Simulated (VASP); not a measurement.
# MgPbSe2 (CuAu-ordered zincblende type (invented)) (P-4m2) in VASP: further runs, part 2 of 2

VASP 6.6.1.

**3. Single point, LDA (strain hydro of +0.005, then relaxed in part)**

INCAR reads:

```
SYSTEM = MgPbSe2
ALGO = Normal
EDIFF = 1E-6
ENCUT = 520
GGA = CA
ISIF = 2
ISMEAR = 0
LASPH = .TRUE.
LCHARG = .FALSE.
LREAL = .FALSE.
LWAVE = .FALSE.
NBANDS = 22
NELM = 60
PREC = Accurate
SIGMA = 0.01
```

KPOINTS reads:

```
k-points
0
G
  6 6 4
  0 0 0
```

POSCAR reads:

```
MgPbSe2
1.0
    4.4011759104      0.0000000000      0.0000000000
    0.0000000000      4.4011759104      0.0000000000
    0.0000000000      0.0000000000      6.4982932819
Mg Pb Se
1 1 2
Direct
    0.0000000000      0.0000000000      0.0000000000
    0.5000000000      0.5000000000      0.5000000000
    0.0000000000      0.5000000000      0.2076102737
    0.5000000000      0.0000000000      0.7923897263
```

Potentials or basis: VASP PAW LDA potentials, release 64 (Mg, Pb_d, Se).

The run is started by

```bash
$ cat potpaw_LDA.64/Mg/POTCAR potpaw_LDA.64/Pb_d/POTCAR potpaw_LDA.64/Se/POTCAR > POTCAR
$ mpirun -np 1 vasp_std > vasp.out
```

OUTCAR:

```text
SYSTEM = MgPbSe2
   EDIFF = 1E-6
   ENCUT = 520
   GGA = CA
   ISIF = 2
   ISMEAR = 0
   LASPH = .TRUE.
   LREAL = .FALSE.
   NELM = 60
   PREC = Accurate

 ion  position               nearest neighbor table
   1  0.000  0.000  0.000-   3 2.58   4 2.58   3 2.58   4 2.58
   2  0.500  0.500  0.500-   3 2.91   4 2.91   4 2.91   3 2.91
   3  0.000  0.500  0.208-   1 2.58   1 2.58   2 2.91   2 2.91
   4  0.500  0.000  0.792-   1 2.58   1 2.58   2 2.91   2 2.91

  LATTYP: Found a simple tetragonal cell.
 ALAT       =     4.4011759104
 C/A-ratio  =     1.4764902413

  Lattice vectors:

 A1 = (   4.4011759104,   0.0000000000,   0.0000000000)
 A2 = (   0.0000000000,   4.4011759104,   0.0000000000)
 A3 = (   0.0000000000,   0.0000000000,   6.4982932819)

Analysis of symmetry for initial positions (statically):
=====================================================================
 Subroutine PRICEL returns:
 Original cell was already a primitive cell.

 Routine SETGRP: Setting up the symmetry group for a
 simple tetragonal supercell.

 Subroutine GETGRP returns: Found  8 space group operations
 (whereof  8 operations were pure point group operations)
 out of a pool of 16 trial point group operations.

The static configuration has the point symmetry D_2d.

Analysis of symmetry for dynamics (positions and initial velocities):
=====================================================================
 Subroutine PRICEL returns:
 Original cell was already a primitive cell.

 Routine SETGRP: Setting up the symmetry group for a
 simple tetragonal supercell.

 Subroutine GETGRP returns: Found  8 space group operations
 (whereof  8 operations were pure point group operations)
 out of a pool of 16 trial point group operations.

The dynamic configuration has the point symmetry D_2d.

 Subroutine INISYM returns: Found  8 space group operations
[... 111 lines left out ...]
   PSTRESS=    0.0 pullay stress
   NELECT =      28.0000    total number of electrons
   NUPDOWN=      -1.0000    fix difference up-down
   EMIN   =  10.00;   EMAX   =-10.00  energy-range for DOS
   EFERMI =   0.00;   METHOD = LEGACY
   ISMEAR =     0;   SIGMA  =   0.01  broadening in eV -4-tet -1-fermi 0-gaus
   EFERMI_NEDOS =   21; number of points for ismear=-14 and -15
   IALGO  =     38    algorithm
   IMIX   =      4    mixing-type and parameters
     AMIX     =   0.40;   BMIX     =  1.00
     AMIX_MAG =   1.60;   BMIX_MAG =  1.00
  volume/ion in A,a.u.               =      31.47       212.36
  Fermi-wavevector in a.u.,A,eV,Ry     =   0.991932  1.874480 13.387169  0.983929
  Thomas-Fermi vector in A             =   2.123708
   LORBIT       =      0    0 simple, 1 ext, 2 COOP (PROOUT), +10 PAW based schemes
   GGA     = CA    functional components
   LHFCALC =     F    Hartree Fock is set to
   AEXX    =    0.0000 exact exchange contribution
   IVDW    =     0    specifies the selected vdW correction
   LEPSILON=     F    determine dielectric tensor
   LRPA    =     F    only Hartree local field effects (RPA)
 non-spin polarized calculation
 Gauss-broadening in eV      SIGMA  =   0.01
  energy-cutoff  :      520.00
  volume of cell :      125.87
 maximum number of plane-waves:      3421
 NGX is ok and might be reduce to    36
   NGX = 17   NGY = 17   NGZ = 25

 number of electron      27.9999999 magnetization

 Free energy of the ion-electron system (eV)
  ---------------------------------------------------
  ext. energy  EPLUGINS =         0.00000000
  ---------------------------------------------------
  free energy    TOTEN  =       -17.13438881 eV

  energy without entropy =      -17.13438881  energy(sigma->0) =      -17.13438881

 E-fermi :   2.7339     XC(G=0):  -8.5382

 val. band max:        2.6472235331   @ k =   0.5000   0.5000   0.5000
 cond. band min:       3.3052012944   @ k =   0.5000   0.5000   0.0000
 fundamental gap:      0.6579777613
 Fermi energy:         2.7338582788

 k-point     1 :       0.0000    0.0000    0.0000
  band No.  band energies     occupation
      1     -14.3399      2.00000
      2     -14.2581      2.00000
      3     -14.2484      2.00000
      4     -14.2484      2.00000
      5     -14.2150      2.00000
      6     -10.5916      2.00000
[... 589 lines left out ...]
     21       8.5843      0.00000
     22       9.8142      0.00000

 [... further k-points ...]
[... 5 lines left out ...]
  --------------------------------------------------------------------------------------
  -------------------------------------------------------------------------------------
  Total       -0.5266070     -0.5266070     -0.5817818      0.0000000      0.0000000      0.0000000
  in kB       -6.7028649     -6.7028649     -7.4051518      0.0000000      0.0000000      0.0000000
  external PRESSURE =      -6.9369605 kB  Pullay stress =       0.0000000 kB

 VOLUME and BASIS-vectors are now :
 -----------------------------------------------------------------------------
  energy-cutoff  :      520.00
  volume of cell :      125.87
      direct lattice vectors                 reciprocal lattice vectors
     4.401175910  0.000000000  0.000000000     0.227212004  0.000000000  0.000000000
     0.000000000  4.401175910  0.000000000     0.000000000  0.227212004  0.000000000
     0.000000000  0.000000000  6.498293282     0.000000000  0.000000000  0.153886560

 POSITION                                       TOTAL-FORCE (eV/Angst)
 -----------------------------------------------------------------------------------
      0.00000      0.00000      0.00000         0.000000      0.000000     -0.000000
      2.20059      2.20059      3.24915         0.000000     -0.000000     -0.000000
      0.00000      2.20059      1.34911         0.000000      0.000000     -0.023296
      2.20059      0.00000      5.14918        -0.000000      0.000000      0.023296
 -----------------------------------------------------------------------------------
    total drift:                                0.000000      0.000000      0.000000

  FREE ENERGIE OF THE ION-ELECTRON SYSTEM (eV)
  ---------------------------------------------------
  free  energy   TOTEN  =       -17.1343888124 eV

  energy  without entropy=      -17.1343888124  energy(sigma->0) =      -17.13438881
```

OSZICAR:

```text
N       E                     dE             d eps       ncg     rms          rms(c)
DAV:   1     0.226944939923E+03    0.22694E+03   -0.12084E+04  1320   0.114E+03
DAV:   2     0.731011186168E+01   -0.21963E+03   -0.20909E+03  1362   0.287E+02
DAV:   3    -0.172043889790E+02   -0.24515E+02   -0.23913E+02  1806   0.103E+02
DAV:   4    -0.180223937702E+02   -0.81800E+00   -0.81694E+00  1530   0.216E+01
DAV:   5    -0.180478412235E+02   -0.25447E-01   -0.25443E-01  1938   0.407E+00    0.440E+00
DAV:   6    -0.172041676929E+02    0.84367E+00   -0.17655E+00  1962   0.769E+00    0.255E+00
DAV:   7    -0.171437610793E+02    0.60407E-01   -0.38544E-01  1628   0.246E+00    0.131E+00
DAV:   8    -0.171359486001E+02    0.78125E-02   -0.39043E-02  1702   0.165E+00    0.185E-01
DAV:   9    -0.171343026888E+02    0.16459E-02   -0.11082E-02  1868   0.739E-01    0.964E-02
DAV:  10    -0.171343590769E+02   -0.56388E-04   -0.73253E-04  1536   0.145E-01    0.469E-02
DAV:  11    -0.171343875218E+02   -0.28445E-04   -0.12056E-04  1620   0.593E-02    0.167E-02
DAV:  12    -0.171343886600E+02   -0.11381E-05   -0.84825E-06  1602   0.304E-02    0.329E-03
DAV:  13    -0.171343888124E+02   -0.15244E-06   -0.50419E-07  1074   0.440E-03
   1 F= -.17134389E+02 E0= -.17134389E+02  d E =-.992536E-37
```

Run time: 64 s. Hardware: 1 thread of Intel Xeon Platinum 8259CL at 2.50GHz (Skylake/Cascade Lake), shared host; peak memory 0.25 GiB.

Results:

```
Free energy            : -17.1344 eV
Pressure               : -0.7 GPa
Largest force          : 0.023 eV/Å
Band gap on the k mesh : 0.66 eV, indirect (least direct gap 1.39 eV)
```

Forces in eV/Å, atoms in the order of the input:
```
Mg   0.000  0.000  0.000
Pb   0.000  0.000  0.000
Se   0.000  0.000 -0.023
Se   0.000  0.000  0.023
```

Levels at points of the mesh, in eV from the valence-band top:
| k point | band 12 | band 13 | band 14 | band 15 | band 16 | band 17 |
| --- | --- | --- | --- | --- | --- | --- |
| (0.00, 0.00, 0.00) | -2.17 | -1.58 | -1.58 | 1.42 | 2.02 | 2.72 |
| (0.50, 0.00, 0.00) | -2.17 | -2.03 | -0.29 | 2.15 | 2.57 | 3.13 |
| (0.50, 0.50, 0.00) | -3.06 | -2.75 | -1.41 | 0.66 | 0.66 | 3.31 |
| (0.00, 0.00, 0.50) | -2.21 | -2.21 | -0.52 | 0.87 | 2.75 | 3.01 |
| (0.50, 0.00, 0.50) | -2.17 | -1.98 | -1.82 | 1.12 | 2.74 | 3.37 |
| (0.50, 0.50, 0.50) | -3.33 | -3.02 | 0.00 | 2.17 | 2.17 | 3.91 |

Caveat: the cell differs from its parent crystal (strain hydro of +0.005, then relaxed in part); spin-orbit coupling is left out, which moves the levels of the heavy elements. A k mesh can miss the band edges.

**4. Relaxation of the atoms, LDA (strain zz of -0.005)**

INCAR reads:

```
  PREC = Accurate
  ENCUT = 520
  EDIFF = 1E-6
  ISMEAR = 0
  SIGMA = 0.01
  LREAL = False
  LASPH = True
  NELM = 80
  ALGO = Normal
  ISIF = 2
  LWAVE = False
  LCHARG = False
  IBRION = 2
  NSW = 50
  EDIFFG = -0.002
```

KPOINTS reads:

```
regular mesh
0
Gamma
  6 6 4
```

POSCAR reads:

```
MgPbSe2
1.0
    4.3792795128      0.0000000000      0.0000000000
    0.0000000000      4.3792795128      0.0000000000
    0.0000000000      0.0000000000      6.4336336473
Mg Pb Se
1 1 2
Direct
    0.0000000000      0.0000000000      0.0000000000
    0.5000000000      0.5000000000      0.5000000000
    0.0000000000      0.5000000000      0.2071273367
    0.5000000000      0.0000000000      0.7928726633
```

The run is started by

```bash
$ cat potpaw_LDA.64/Mg/POTCAR potpaw_LDA.64/Pb_d/POTCAR potpaw_LDA.64/Se/POTCAR > POTCAR
$ mpirun -np 1 vasp_std > vasp.out
```

Wall time 88 s (1 thread of Intel Xeon Platinum 8259CL at 2.50GHz (Skylake/Cascade Lake), shared host); peak memory 0.25 GiB.

It converged, with:

```yaml
Free_energy: -17.1387 eV
Energy_gained_by_relaxing: 0.1 meV/atom
Ionic_steps: 3
Pressure_after_relaxing: 0.1 GPa
Band_gap_on_the_k_mesh: 0.58 eV, indirect (least direct gap 1.39 eV)
```

The path:
```csv
step,energy change (eV),largest force (eV/Å),pressure (GPa)
1,0.0000,0.0404,0.16
2,-0.0001,0.0263,0.15
3,-0.0002,0.0005,0.14
```

Final structure:
```yaml
crystal:
  lattice:
    - [4.37928, 0.00000, 0.00000]
    - [0.00000, 4.37928, 0.00000]
    - [0.00000, 0.00000, 6.43363]
  atoms:
    - { symbol: Mg, position: [0.00000, 0.00000, 0.00000] }
    - { symbol: Pb, position: [0.50000, 0.50000, 0.50000] }
    - { symbol: Se, position: [0.00000, 0.50000, 0.20626] }
    - { symbol: Se, position: [0.50000, 0.00000, 0.79374] }
```

Levels at points of the mesh, in eV from the valence-band top:
```
           k point  band 12  band 13  band 14  band 15  band 16  band 17
(0.00, 0.00, 0.00)    -2.26    -1.65    -1.65     1.37     1.98     2.69
(0.50, 0.00, 0.00)    -2.28    -2.12    -0.29     2.11     2.53     3.11
(0.50, 0.50, 0.00)    -3.16    -2.84    -1.49     0.58     0.58     3.28
(0.00, 0.00, 0.50)    -2.30    -2.30    -0.55     0.84     2.71     2.98
(0.50, 0.00, 0.50)    -2.27    -2.07    -1.88     1.11     2.70     3.37
(0.50, 0.50, 0.50)    -3.44    -3.12     0.00     2.16     2.16     3.91
```

Caveat: the cell differs from its parent crystal (strain zz of -0.005); spin-orbit coupling is left out, which moves the levels of the heavy elements.

**5. The runs side by side**

| task | cell | gap on the mesh (eV) | pressure (GPa) | largest force (eV/Å) |
| --- | --- | --- | --- | --- |
| single point | a = 4.379, b = 4.379, c = 6.434 Å, 4 atoms | 0.58 | 0.2 | 0.02 |
| single point | a = 4.401, b = 4.401, c = 6.498 Å, 4 atoms | 0.66 | -0.7 | 0.02 |
| relaxation of the atoms | atoms relaxed from a = 4.379, b = 4.379, c = 6.434 Å, 4 atoms | 0.58 | 0.1 | - |

Alike in all rows: level LDA; potentials or basis VASP PAW LDA potentials, release 64 (Mg, Pb_d, Se); no spin polarisation; k mesh 6 × 6 × 4; cutoff (eV) 520; smearing gaussian 0.01 eV.

Caveats: spin-orbit coupling is left out, which moves the levels of the heavy elements.

Absolute energies hang on the potentials; compare differences alone.
